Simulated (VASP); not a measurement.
OSZICAR of a VASP run on Sn2Ge14 (ordered alloy cell):

**OSZICAR**
```
       N       E                     dE             d eps       ncg     rms          rms(c)
DAV:   1     0.211726631508E+04    0.21173E+04   -0.23896E+01  2568   0.251E+01    0.474E+00
DAV:   2     0.211678558739E+04   -0.48073E+00   -0.10348E+01  2152   0.108E+01    0.392E+00
DAV:   3     0.211962140136E+04    0.28358E+01   -0.69029E-01  2362   0.389E+00    0.264E+00
DAV:   4     0.212470317332E+04    0.50818E+01   -0.26463E+00  2334   0.612E+00    0.902E-01
DAV:   5     0.212481389603E+04    0.11072E+00   -0.53686E-01  2332   0.352E+00    0.586E-01
DAV:   6     0.212531514299E+04    0.50125E+00   -0.24700E-01  2360   0.202E+00    0.265E-01
DAV:   7     0.212571037188E+04    0.39523E+00   -0.21710E-02  2272   0.999E-01    0.112E-01
DAV:   8     0.212580099869E+04    0.90627E-01   -0.74748E-03  2494   0.427E-01    0.830E-02
DAV:   9     0.212587720457E+04    0.76206E-01   -0.21949E-03  2366   0.326E-01    0.350E-02
DAV:  10     0.212592112898E+04    0.43924E-01   -0.98200E-04  2372   0.213E-01    0.165E-02
DAV:  11     0.212594522566E+04    0.24097E-01   -0.24979E-04  2724   0.117E-01    0.758E-03
DAV:  12     0.212594719131E+04    0.19656E-02   -0.10539E-04  2580   0.425E-02    0.624E-03
DAV:  13     0.212595242779E+04    0.52365E-02   -0.13001E-05  2242   0.162E-02    0.345E-03
DAV:  14     0.212594785322E+04   -0.45746E-02   -0.53827E-06  1626   0.114E-02    0.249E-03
DAV:  15     0.212594930016E+04    0.14469E-02   -0.32086E-06  1656   0.107E-02    0.173E-03
DAV:  16     0.212594882967E+04   -0.47049E-03   -0.94406E-07  1340   0.440E-03    0.119E-03
DAV:  17     0.212594711893E+04   -0.17107E-02   -0.35250E-07  1186   0.530E-03    0.487E-04
DAV:  18     0.212594671422E+04   -0.40471E-03   -0.18873E-07  1186   0.241E-03    0.325E-04
DAV:  19     0.212594613081E+04   -0.58341E-03   -0.89760E-08  1186   0.139E-03    0.208E-04
DAV:  20     0.212594564358E+04   -0.48723E-03   -0.42798E-08  1186   0.149E-03    0.763E-05
DAV:  21     0.212594575026E+04    0.10668E-03   -0.31806E-08  1186   0.851E-04    0.126E-04
DAV:  22     0.212594560936E+04   -0.14090E-03   -0.71691E-09  1186   0.547E-04    0.668E-05
DAV:  23     0.212594555409E+04   -0.55269E-04   -0.47489E-09  1186   0.392E-04    0.500E-05
DAV:  24     0.212594550801E+04   -0.46085E-04   -0.17568E-09  1162   0.494E-04    0.369E-05
DAV:  25     0.212594552394E+04    0.15935E-04   -0.11728E-09  1162   0.280E-04    0.138E-05
DAV:  26     0.212594553190E+04    0.79568E-05   -0.10635E-09  1162   0.304E-04    0.119E-05
DAV:  27     0.212594551573E+04   -0.16163E-04   -0.54542E-10  1162   0.101E-04    0.151E-05
DAV:  28     0.212594552328E+04    0.75427E-05   -0.24454E-10  1162   0.111E-04    0.100E-05
DAV:  29     0.212594551844E+04   -0.48400E-05   -0.97712E-11  1162   0.955E-05    0.987E-06
DAV:  30     0.212594553269E+04    0.14258E-04   -0.81482E-11  1162   0.756E-05    0.349E-06
DAV:  31     0.212594553732E+04    0.46280E-05   -0.63514E-11  1162   0.449E-05    0.252E-06
DAV:  32     0.212594553468E+04   -0.26427E-05   -0.29258E-11  1162   0.343E-05    0.196E-06
DAV:  33     0.212594553488E+04    0.20163E-06    0.23201E-11  1162   0.260E-05
   1 F= 0.21259455E+04 E0= 0.21259461E+04  d E =-.120237E-02
```

Which electronic solver shows in the log?

It is blocked Davidson (ALGO = Normal, or the opening steps of other solvers). The INCAR had ALGO = Normal.

Can the final energy be trusted as converged?

The calculation finished and met its thresholds. It stopped with EDIFF = 1E-6, NELM = 200 (modified Becke-Johnson potential (mBJ), plane waves, VASP's PBE PAW potentials (set 64)). mBJ is a potential without an energy functional, so only the levels count.

The cell's shape comes from a PBE relaxation.
